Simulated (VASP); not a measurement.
Al2B2N4 (ordered alloy cell): computed properties

Calculation: PBEsol GGA, VASP's PBE PAW potentials (set 64) (plane waves; VASP 6.6.1).

| Item | Value |
|---|---|
| space group | P-4m2 (115) |
| primitive cell (4 atoms) | a = 2.795 Å, b = 2.795 Å, c = 4.125 Å, α = 90.00°, β = 90.00°, γ = 90.00° |
| volume per atom | 8.06 Å^3/atom |
| band gap (on the k-mesh) | 2.92 eV |
| smallest direct gap (on the k-mesh of the 8-atom cell) | 2.92 eV |
| band edges | both at Γ of the 8-atom cell below; M of the primitive cell folds onto this Γ, so the gap may be indirect in the primitive cell |
| density | 3.39 g/cm³ |

```xyz
8
Lattice="3.9530 0.0000 0.0000 0.0000 3.9530 0.0000 0.0000 0.0000 4.1250" Properties=species:S:1:pos:R:3 pbc="T T T"
B      3.9530     3.9530     4.1250
B      1.9765     1.9765     4.1250
N      0.9883     0.9883     0.8623
N      2.9648     2.9648     0.8623
N      2.9648     0.9883     3.2627
N      0.9883     2.9648     3.2627
Al     1.9765     0.0000     2.0625
Al     3.9530     1.9765     2.0625
```

The structure was generated: Al2B2N4 was put into an ordered model structure (P-4m2), which need not be its known phase. It was relaxed first. Symmetry was kept, so distortions that lower it aren't found.
